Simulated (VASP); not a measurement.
```
NiSi2
1.0
    0.00000     2.77303     2.76977
    2.76414     0.00000     2.76977
    2.76414     2.77303     0.00000
Si Ni
2 1
Cartesian
  1.38207   1.38651   1.38489
  4.14621   4.15954   4.15466
  0.04019   0.00000   0.00000
```

The base run (VASP): PBE GGA, plane waves, VASP's PBE PAW potentials (set 64). Numerical set-up: 400 eV cut-off, 9×9×9 Γ-centred mesh, first-order Methfessel-Paxton smearing of 0.10 eV, potentials Si Ni.

One setting is varied; ΔE counts from the most expensive setting. The base run took about 20 core-seconds. The timings are rough (shared machines, no repeats); factors under 2 mean little.

The pressure holds a Pulay error that falls with the cut-off, as the column shows.

```csv
setting,cost over the base run,electronic steps,ΔE (meV/atom),pressure (GPa)
ENCUT = 175,about 1/3,15,538.3,-81.80
ENCUT = 225,about 1/2,14,68.1,-17.40
base run,reference,14,-0.7,-6.35
ENCUT = 425,within a factor of 2,14,-0.3,-6.30
ENCUT = 475,within a factor of 2,14,-0.1,-6.22
ENCUT = 525,within a factor of 2,14,-0.1,-6.21
ENCUT = 700,within a factor of 2,14,0.0,-6.21
ENCUT = 775,about 2 times,14,0.0,-6.20
```

Left out are runs that failed, have no time on record or changed the cell.

The compound is NiSi2 in the fluorite structure. The cell was not relaxed at this level, it is distorted from the ideal structure.
